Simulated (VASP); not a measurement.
A cell of PdIn (CsCl type) near equilibrium:

```
InPd
1.0
    3.30636     0.00000     0.00000
    0.00000     3.30636     0.00000
    0.00000     0.00000     3.30636
In Pd
1 1
Cartesian
  1.65318   1.65318   1.65318
  0.00000   0.00000   0.00000
```

Level of theory: PBE GGA, VASP's PBE PAW potentials (set 64) (plane waves; VASP 6.6.1).

| run | ΔE (meV/atom) | σxx | σyy | σzz | largest shear component, with its sign (GPa) | largest force (eV/Å) |
|---|---|---|---|---|---|---|
| as it is | 0.0 | 0.26 | 0.26 | 0.26 | 0.00 | 0.000 |
| after one change | 18.7 | -4.77 | -5.54 | -5.54 | 0.00 | 0.000 |
Stress is in GPa, positive when the cell is compressed.

Question: What was changed between the two runs?
A) biaxial strain of +3.0 % in the yz plane
B) isotropic strain of -1.0 %
C) atom 1 (In) moved by 0.025 Å along z
D) uniaxial strain of +4.0 % along z

Answer: A, biaxial strain of +3.0 % in the yz plane

The compound is PdIn in the CsCl type structure. The electron count is odd and the run is not spin-polarised, which forces a metal.
